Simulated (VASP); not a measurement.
# GdO9N3 in VASP: single point with PBE+U

Aim: the single point of GdO9N3 with PBE+U.

Program: VASP 6.6.1. These are calculated values, not measurements. Logs are shortened: lines on timing, memory, paths and dates and some standing lists are left out, and cuts for length are marked.

## 1. The cell of the first run

The cell holds a molecule in a box, 13 atoms: a = 15.010 Å, b = 15.940 Å, c = 11.160 Å, α = 90.00°, β = 90.00°, γ = 90.00°.

## 2. Single point, PBE+U, collinear spin, ferromagnetic start

Contents of INCAR:

```
ALGO     = Normal         # electronic algorithm
EDIFF    = 1E-7           # SCF threshold, eV
ENCUT    = 520            # plane-wave cutoff, eV
GGA      = PE             # functional
ISIF     = 2              # what is computed and relaxed
ISMEAR   = 0              # smearing method
ISPIN    = 2              # spin polarisation
LASPH    = T              # aspherical terms in the spheres
LCHARG   = F              # write CHGCAR
LDAU     = T              # DFT+U
LDAUJ    = 0 0 0        
LDAUL    = 3 -1 -1        # shell
LDAUPRINT= 1            
LDAUTYPE = 2            
LDAUU    = 5 0 0          # U, eV
LMAXMIX  = 6              # l up to which the mixer works
LORBIT   = 11             # projections on sites
LREAL    = F              # projectors in reciprocal space
LWAVE    = F              # write WAVECAR
MAGMOM   = 7 0 0 0 0 0 0 0 0 0 0 0 0 # initial moments
NBANDS   = 60             # bands
NELM     = 150            # most SCF steps
PREC     = Accurate       # precision mode
SIGMA    = 0.01           # smearing width, eV
```

Contents of KPOINTS:

```
k-points
0
Gamma
  1 1 1
```

Contents of POSCAR:

```
GdN3O9
1.0
   15.0100000000      0.0000000000      0.0000000000
    0.0000000000     15.9400000000      0.0000000000
    0.0000000000      0.0000000000     11.1600000000
Gd O N
1 9 3
Direct
    0.4333451000      0.5001198200      0.5000851300
    0.5727022000      0.4894353800      0.5969444400
    0.5727022000      0.5108042700      0.4032258100
    0.7004343800      0.5001204500      0.5000851300
    0.3734923400      0.6191072800      0.5969444400
    0.3538401100      0.6084228400      0.4032258100
    0.2998001300      0.7179303600      0.5000851300
    0.3538407700      0.3918161900      0.5969444400
    0.3734930000      0.3811317400      0.4032258100
    0.2998008000      0.2823086600      0.5000851300
    0.6204763500      0.5001198200      0.5000851300
    0.3397794800      0.6527245900      0.5000851300
    0.3397801500      0.3475144300      0.5000851300
```

Potentials or basis: VASP PAW PBE potentials, release 64 (Gd, O, N).

Launch:

```sh
$ cat potpaw_PBE.64/Gd/POTCAR potpaw_PBE.64/O/POTCAR potpaw_PBE.64/N/POTCAR > POTCAR
$ mpirun -np 1 vasp_gam > vasp.out
```

OUTCAR:

```text
EDIFF = 1E-7
   ENCUT = 520
   GGA = PE
   ISIF = 2
   ISMEAR = 0
   ISPIN = 2
   LASPH = T
   LORBIT = 11
   LREAL = F
   NELM = 150
   PREC = Accurate

 ion  position               nearest neighbor table
   1  0.433  0.500  0.500-   6 2.36   2 2.36   5 2.36   3 2.36   8 2.36   9 2.36
   2  0.573  0.489  0.597-  11 1.31   1 2.36
   3  0.573  0.511  0.403-  11 1.31   1 2.36
   4  0.700  0.500  0.500-  11 1.20
   5  0.373  0.619  0.597-  12 1.31   1 2.36
   6  0.354  0.608  0.403-  12 1.31   1 2.36
   7  0.300  0.718  0.500-  12 1.20
   8  0.354  0.392  0.597-  13 1.31   1 2.36
   9  0.373  0.381  0.403-  13 1.31   1 2.36
  10  0.300  0.282  0.500-  13 1.20
  11  0.620  0.500  0.500-   4 1.20   2 1.31   3 1.31
  12  0.340  0.653  0.500-   7 1.20   5 1.31   6 1.31
  13  0.340  0.348  0.500-  10 1.20   9 1.31   8 1.31

  LATTYP: Found a simple orthorhombic cell.
 ALAT       =    11.1600000000
 B/A-ratio  =     1.3449820789
 C/A-ratio  =     1.4283154122

  Lattice vectors:

 A1 = (   0.0000000000,   0.0000000000,  11.1600000000)
 A2 = (  15.0100000000,   0.0000000000,   0.0000000000)
 A3 = (   0.0000000000,  15.9400000000,   0.0000000000)

Analysis of symmetry for initial positions (statically):
=====================================================================
 Subroutine PRICEL returns:
 Original cell was already a primitive cell.

 Routine SETGRP: Setting up the symmetry group for a
 simple orthorhombic supercell.

 Subroutine GETGRP returns: Found  2 space group operations
 (whereof  1 operations were pure point group operations)
 out of a pool of  8 trial point group operations.

The static configuration has the point symmetry C_1 .
 The point group associated with its full space group is C_2 .

Analysis of symmetry for dynamics (positions and initial velocities):
=====================================================================
 Subroutine PRICEL returns:
 Original cell was already a primitive cell.

 Routine SETGRP: Setting up the symmetry group for a
 simple orthorhombic supercell.

 Subroutine GETGRP returns: Found  2 space group operations
 (whereof  1 operations were pure point group operations)
 out of a pool of  8 trial point group operations.
[... 222 lines left out ...]
      3     -32.5999      1.00000
      4     -32.5378      1.00000
      5     -28.7236      1.00000
      6     -28.7195      1.00000
[... 47 lines left out ...]
     54      -1.0475      0.00000
     55      -0.4004      0.00000
 Fermi energy:        -7.0159981616

 spin component 2

 k-point     1 :       0.0000    0.0000    0.0000
  band No.  band energies     occupation
      1     -47.6839      1.00000
      2     -32.5940      1.00000
      3     -32.5838      1.00000
      4     -32.5368      1.00000
      5     -28.0097      1.00000
      6     -28.0015      1.00000
[... 47 lines left out ...]
     54      -0.5567      0.00000
     55       0.1751      0.00000
 [bands above 55 left out]

------------------------ aborting loop because EDIFF is reached ----------------------------------------

  FORCE on cell =-STRESS in cart. coord.  units (eV):
  Direction    XX          YY          ZZ          XY          YZ          ZX
  --------------------------------------------------------------------------------------
  -------------------------------------------------------------------------------------
  Total        0.3847300      0.3692685      1.0065753      0.0000000      0.0000515      0.0000000
  in kB        0.2308519      0.2215745      0.6039815      0.0000000      0.0000309      0.0000000
  external PRESSURE =       0.3521360 kB  Pullay stress =       0.0000000 kB

 VOLUME and BASIS-vectors are now :
 -----------------------------------------------------------------------------
  energy-cutoff  :      520.00
  volume of cell :     2670.13
      direct lattice vectors                 reciprocal lattice vectors
    15.010000000  0.000000000  0.000000000     0.066622252  0.000000000  0.000000000
     0.000000000 15.940000000  0.000000000     0.000000000  0.062735257  0.000000000
     0.000000000  0.000000000 11.160000000     0.000000000  0.000000000  0.089605735

 POSITION                                       TOTAL-FORCE (eV/Angst)
 -----------------------------------------------------------------------------------
      6.50451      7.97191      5.58095        -0.012329      0.000000      0.000000
      8.59626      7.80160      6.66190        -0.114895     -0.024405      0.205734
      8.59626      8.14222      4.50000        -0.114895      0.024405     -0.205734
     10.51352      7.97192      5.58095         0.667436      0.000000      0.000000
      5.60612      9.86857      6.66190         0.084542     -0.096308      0.208465
      5.31114      9.69826      4.50000         0.042409     -0.120946     -0.206946
      4.50000     11.44381      5.58095        -0.327942      0.569246      0.000120
      5.31115      6.24555      6.66190         0.042409      0.120946      0.206946
      5.60613      6.07524      4.50000         0.084542      0.096308     -0.208465
      4.50001      4.50000      5.58095        -0.327942     -0.569246     -0.000120
      9.31335      7.97191      5.58095        -0.605042      0.000000      0.000000
      5.10009     10.40443      5.58095         0.290853     -0.506589     -0.001063
      5.10010      5.53938      5.58095         0.290853      0.506589      0.001063
 -----------------------------------------------------------------------------------
    total drift:                                0.004006      0.037511     -0.003412

  FREE ENERGIE OF THE ION-ELECTRON SYSTEM (eV)
  ---------------------------------------------------
  free  energy   TOTEN  =       -92.1476189521 eV

  energy  without entropy=      -92.1476189521  energy(sigma->0) =      -92.14761895

 total charge

# of ion       s       p       d       f       tot
--------------------------------------------------
    1        2.024   5.650   0.444   7.004  15.123
    2        1.589   3.460   0.000   0.000   5.049
    3        1.589   3.460   0.000   0.000   5.049
    4        1.606   3.485   0.000   0.000   5.090
    5        1.589   3.460   0.000   0.000   5.049
    6        1.589   3.460   0.000   0.000   5.049
    7        1.606   3.484   0.000   0.000   5.090
    8        1.589   3.460   0.000   0.000   5.049
    9        1.589   3.460   0.000   0.000   5.049
   10        1.606   3.484   0.000   0.000   5.090
   11        1.218   2.595   0.000   0.000   3.813
   12        1.218   2.595   0.000   0.000   3.813
   13        1.218   2.595   0.000   0.000   3.813
--------------------------------------------------
tot         20.029  44.648   0.444   7.004  72.126

 magnetization (x)

# of ion       s       p       d       f       tot
--------------------------------------------------
    1       -0.007  -0.090   0.042   6.893   6.838
    2       -0.000  -0.007   0.000   0.000  -0.007
    3       -0.000  -0.007   0.000   0.000  -0.007
    4       -0.000  -0.002   0.000   0.000  -0.002
    5       -0.000  -0.007   0.000   0.000  -0.007
    6       -0.000  -0.007   0.000   0.000  -0.007
    7       -0.000  -0.002   0.000   0.000  -0.002
    8       -0.000  -0.007   0.000   0.000  -0.007
    9       -0.000  -0.007   0.000   0.000  -0.007
   10       -0.000  -0.002   0.000   0.000  -0.002
   11        0.000   0.001   0.000   0.000   0.001
   12        0.000   0.001   0.000   0.000   0.001
   13        0.000   0.001   0.000   0.000   0.001
--------------------------------------------------
tot         -0.009  -0.136   0.042   6.893   6.790
```

OSZICAR:

```text
N       E                     dE             d eps       ncg     rms          rms(c)
DAV:   1     0.114869059417E+04    0.11487E+04   -0.27415E+04   336   0.141E+03
[... 36 lines left out ...]
DAV:  38    -0.921476167658E+02   -0.99398E-06   -0.40592E-10   208   0.151E-03    0.400E-04
DAV:  39    -0.921476175740E+02   -0.80821E-06    0.87683E-09   224   0.166E-03    0.495E-04
DAV:  40    -0.921476179202E+02   -0.34622E-06    0.15301E-08   188   0.132E-03    0.572E-04
DAV:  41    -0.921476182809E+02   -0.36071E-06    0.19977E-08   192   0.125E-03    0.455E-04
DAV:  42    -0.921476186730E+02   -0.39213E-06    0.22012E-08   204   0.109E-03    0.368E-04
DAV:  43    -0.921476188935E+02   -0.22051E-06    0.25196E-08   204   0.100E-03    0.201E-04
DAV:  44    -0.921476189521E+02   -0.58582E-07    0.28552E-08   192   0.856E-04
   1 F= -.92147619E+02 E0= -.92147619E+02  d E =-.963771-151  mag=     7.0000
```

Run time: 20 min. Hardware: 1 thread of Intel Xeon Platinum 8488C (Sapphire Rapids), shared host; peak memory 2.7 GiB.

Results:

```
Free energy                                           : -92.1476 eV
Largest force                                         : 0.667 eV/Å
Gap between the frontier levels                       : 3.60 eV
Net moment                                            : 7.00 μB per cell
Site moments                                          : Gd +6.84; O -0.01, -0.00 (each value once); N +0.00 μB
Valence electrons inside the program's atomic spheres : Gd 15.12; O 5.05, 5.09 (each value once); N 3.81
```

Forces in eV/Å, atoms in the order of the input:
```
Gd  -0.012  0.000  0.000
O   -0.115 -0.024  0.206
O   -0.115  0.024 -0.206
O    0.667  0.000  0.000
O    0.085 -0.096  0.208
O    0.042 -0.121 -0.207
O   -0.328  0.569  0.000
O    0.042  0.121  0.207
O    0.085  0.096 -0.208
O   -0.328 -0.569  0.000
N   -0.605  0.000  0.000
N    0.291 -0.507 -0.001
N    0.291  0.507  0.001
```

Levels at points of the mesh, in eV from the valence-band top:
Spin up:
| k point | band 45 | band 46 | band 47 | band 48 | band 49 | band 50 |
| --- | --- | --- | --- | --- | --- | --- |
| (0.00, 0.00, 0.00) | -0.42 | -0.41 | 0.00 | 3.60 | 3.61 | 3.95 |
Spin down:
```tsv
k point	band 38	band 39	band 40	band 41	band 42	band 43
(0.00, 0.00, 0.00)	-0.43	-0.43	-0.04	3.66	3.67	3.88
```

Eigenvalues of the final occupation matrices:
```tsv
site	spin	trace	eigenvalues
site 1 f	1	6.95	0.99 0.99 0.99 0.99 1.00 1.00 1.00
site 1 f	2	0.06	0.00 0.00 0.00 0.01 0.01 0.01 0.02
```

Caveat: the standard files for N, O and F lose accuracy on very short bonds; spin-orbit coupling is left out, which moves the levels of the heavy elements. The state reached can hang on the start; a lower one may exist.
